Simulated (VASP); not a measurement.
# La2Au (P6/mmm) in VASP: notebook

One crystal, La2Au, is run at these levels: PBE; tasks: single point, relaxation of cell and atoms.

Everything below comes from runs of VASP 6.6.1. Logs are shortened: lines on timing, memory, paths and dates and some standing lists are left out, and cuts for length are marked.

### Step 1. The cell of the first run

It takes space group P6/mmm (No. 191, hexagonal). The conventional cell has a = 5.311 Å, b = 5.311 Å, c = 3.252 Å, α = 90.00°, β = 90.00°, γ = 120.00°. La (site symmetry -6m2) is surrounded by 5 La at 3.07 to 3.25 Å and 6 Au at 3.47 Å. Around Au (site symmetry 6/mmm) lie 2 Au at 3.25 Å and 12 La at 3.47 Å.

The cell was built by a generator and needn't be a form met in nature.

### Step 2. Single point, PBE (random cell by space group and Wyckoff sites (P6/mmm, No. 191))

Input file INCAR:

```
SYSTEM = La2Au
PREC = Accurate
ENCUT = 520
EDIFF = 1E-6
ISMEAR = 0
SIGMA = 0.1
LREAL = .FALSE.
LASPH = .TRUE.
NELM = 100
ALGO = Normal
ISIF = 2
LWAVE = .FALSE.
LCHARG = .TRUE.
GGA = PE
LELF = .TRUE.
LVHAR = .TRUE.
NBANDS = 24
```

Input file KPOINTS:

```
Automatic mesh
0
G
  6 6 6
  0 0 0
```

Input file POSCAR:

```
La2Au
1.0
    5.3114423680      0.0000000000      0.0000000000
   -2.6557211840      4.5998440214      0.0000000000
    0.0000000000      0.0000000000      3.2524429099
La Au
2 1
Direct
    0.3333333333      0.6666666667      0.5000000000
    0.6666666667      0.3333333333      0.5000000000
    0.0000000000      0.0000000000      0.0000000000
```

Potentials or basis: VASP PAW PBE potentials, release 64 (La, Au).

Launch:

```console
> cat potpaw_PBE.64/La/POTCAR potpaw_PBE.64/Au/POTCAR > POTCAR
> mpirun -np 1 vasp_std > vasp.out
```

OUTCAR:

```text
SYSTEM = La2Au
   PREC = Accurate
   ENCUT = 520
   EDIFF = 1E-6
   ISMEAR = 0
   LREAL = .FALSE.
   LASPH = .TRUE.
   NELM = 100
   ISIF = 2
   GGA = PE

 ion  position               nearest neighbor table
   1  0.333  0.667  0.500-   2 3.07   2 3.07   2 3.07   3 3.47   3 3.47   3 3.47   3 3.47   3 3.47
                             3 3.47
   2  0.667  0.333  0.500-   1 3.07   1 3.07   1 3.07   3 3.47   3 3.47   3 3.47   3 3.47   3 3.47
                             3 3.47
   3  0.000  0.000  0.000-   1 3.47   2 3.47   1 3.47   2 3.47   1 3.47   1 3.47   2 3.47   2 3.47
                             2 3.47   2 3.47   1 3.47   1 3.47

  LATTYP: Found a hexagonal cell.
 ALAT       =     5.3114423680
 C/A-ratio  =     0.6123464559

  Lattice vectors:

 A1 = (   5.3114423680,   0.0000000000,   0.0000000000)
 A2 = (  -2.6557211840,   4.5998440214,   0.0000000000)
 A3 = (   0.0000000000,   0.0000000000,   3.2524429099)

Analysis of symmetry for initial positions (statically):
=====================================================================
 Subroutine PRICEL returns:
 Original cell was already a primitive cell.

 Routine SETGRP: Setting up the symmetry group for a
 hexagonal supercell.

 Subroutine GETGRP returns: Found 24 space group operations
 (whereof 24 operations were pure point group operations)
 out of a pool of 24 trial point group operations.

The static configuration has the point symmetry D_6h.

Analysis of symmetry for dynamics (positions and initial velocities):
=====================================================================
 Subroutine PRICEL returns:
 Original cell was already a primitive cell.

 Routine SETGRP: Setting up the symmetry group for a
 hexagonal supercell.

 Subroutine GETGRP returns: Found 24 space group operations
 (whereof 24 operations were pure point group operations)
 out of a pool of 24 trial point group operations.

The dynamic configuration has the point symmetry D_6h.

 Subroutine INISYM returns: Found 24 space group operations
 (whereof 24 operations are pure point group operations),
 and found     1 'primitive' translations

----------------------------------------------------------------------------------------

                                     Primitive cell

  volume of cell :      79.4631

[... 88 lines left out ...]
   ENCUT  =  520.0 eV  38.22 Ry    6.18 a.u.   9.88  9.88  6.05*2*pi/ulx,y,z
   NELM   =    100;   NELMIN=  2; NELMDL= -5     # of ELM steps
   EDIFF  = 0.1E-05   stopping-criterion for ELM
   LREAL  =      F    real-space projection
   EDIFFG = 0.1E-04   stopping-criterion for IOM
   NSW    =      0    number of steps for IOM
   IBRION =     -1    ionic relax: 0-MD 1-quasi-New 2-CG
   NFREE  =      0    steps in history (QN), initial steepest desc. (CG)
   ISIF   =      2    stress and relaxation
   ISYM   =      2    0-nonsym 1-usesym 2-fastsym
   POTIM  = 0.5000    time-step for ionic-motion
   TEBEG  =    0.0;   TEEND  =   0.0 temperature during run
   PSTRESS=    0.0 pullay stress
   NELECT =      33.0000    total number of electrons
   NUPDOWN=      -1.0000    fix difference up-down
   EMIN   =  10.00;   EMAX   =-10.00  energy-range for DOS
   EFERMI =   0.00;   METHOD = LEGACY
   ISMEAR =     0;   SIGMA  =   0.10  broadening in eV -4-tet -1-fermi 0-gaus
   EFERMI_NEDOS =   21; number of points for ismear=-14 and -15
   IALGO  =     38    algorithm
   IMIX   =      4    mixing-type and parameters
     AMIX     =   0.40;   BMIX     =  1.00
     AMIX_MAG =   1.60;   BMIX_MAG =  1.00
  volume/ion in A,a.u.               =      26.49       178.75
  Fermi-wavevector in a.u.,A,eV,Ry     =   1.221399  2.308110 20.297398  1.491817
  Thomas-Fermi vector in A             =   2.356583
   LORBIT       =      0    0 simple, 1 ext, 2 COOP (PROOUT), +10 PAW based schemes
   GGA     = PE    functional components
   LHFCALC =     F    Hartree Fock is set to
   AEXX    =    0.0000 exact exchange contribution
   IVDW    =     0    specifies the selected vdW correction
   LEPSILON=     F    determine dielectric tensor
   LRPA    =     F    only Hartree local field effects (RPA)
 non-spin polarized calculation
 Gauss-broadening in eV      SIGMA  =   0.10
  energy-cutoff  :      520.00
  volume of cell :       79.46
 maximum number of plane-waves:      2166
 NGX is ok and might be reduce to    40
   NGX = 19   NGY = 19   NGZ = 13

 number of electron      33.0000000 magnetization

 Free energy of the ion-electron system (eV)
  ---------------------------------------------------
  ext. energy  EPLUGINS =         0.00000000
  ---------------------------------------------------
  free energy    TOTEN  =       -13.63451448 eV

  energy without entropy =      -13.62144678  energy(sigma->0) =      -13.62798063

 E-fermi :   9.4967     XC(G=0): -10.8161

 val. band max:        9.4610756383   @ k =   0.0000   0.0000   0.1667
 cond. band min:       9.5026316308   @ k =   0.5000  -0.0000   0.0000
 fundamental gap:      0.0415559925
 Fermi energy:         9.4966886517

 k-point     1 :       0.0000    0.0000    0.0000
  band No.  band energies     occupation
      1     -23.7031      2.00000
      2     -22.9315      2.00000
      3      -8.2938      2.00000
      4      -8.2938      2.00000
      5      -6.2298      2.00000
      6      -6.2298      2.00000
[... 637 lines left out ...]
     23      11.3499      0.00000
     24      11.6982      0.00000

 [... further k-points ...]

------------------------ aborting loop because EDIFF is reached ----------------------------------------

  FORCE on cell =-STRESS in cart. coord.  units (eV):
  Direction    XX          YY          ZZ          XY          YZ          ZX
  --------------------------------------------------------------------------------------
  -------------------------------------------------------------------------------------
  Total       -0.0706348     -0.0706348     -0.0489860      0.0000000      0.0000000      0.0000000
  in kB       -1.4241775     -1.4241775     -0.9876829      0.0000000      0.0000000      0.0000000
  external PRESSURE =      -1.2786793 kB  Pullay stress =       0.0000000 kB

 VOLUME and BASIS-vectors are now :
 -----------------------------------------------------------------------------
  energy-cutoff  :      520.00
  volume of cell :       79.46
      direct lattice vectors                 reciprocal lattice vectors
     5.311442368  0.000000000  0.000000000     0.188272776  0.108699338  0.000000000
    -2.655721184  4.599844021  0.000000000     0.000000000  0.217398676  0.000000000
     0.000000000  0.000000000  3.252442910     0.000000000  0.000000000  0.307461200

 POSITION                                       TOTAL-FORCE (eV/Angst)
 -----------------------------------------------------------------------------------
     -0.00000      3.06656      1.62622        -0.000000      0.000000      0.000000
      2.65572      1.53328      1.62622         0.000000      0.000000      0.000000
      0.00000      0.00000      0.00000        -0.000000      0.000000      0.000000
 -----------------------------------------------------------------------------------
    total drift:                                0.000000     -0.000000      0.000000

  FREE ENERGIE OF THE ION-ELECTRON SYSTEM (eV)
  ---------------------------------------------------
  free  energy   TOTEN  =       -13.6345144790 eV

  energy  without entropy=      -13.6214467800  energy(sigma->0) =      -13.62798063
```

stdout:

```text
POSCAR found type information on POSCAR LaAu
 POSCAR found :  2 types and       3 ions
 scaLAPACK will be used
 LDA part: xc-table for (Slater+PW92), standard interpolation
 POSCAR, INCAR and KPOINTS ok, starting setup
 FFT: planning ... GRIDC
 FFT: planning ... GRID_SOFT
 FFT: planning ... GRID
 WAVECAR not read
 entering main loop
```

It took 29 s on 1 thread of Intel Xeon 6975P-C (Granite Rapids), shared host; peak memory 0.22 GiB.

What came out:

```
Free energy            : -13.6345 eV
Pressure               : -0.1 GPa
Band gap on the k mesh : none (metal or under the smearing width)
```

Spin-orbit coupling is left out, which matters for the levels of Au, La.

[end of part 1 of 2]
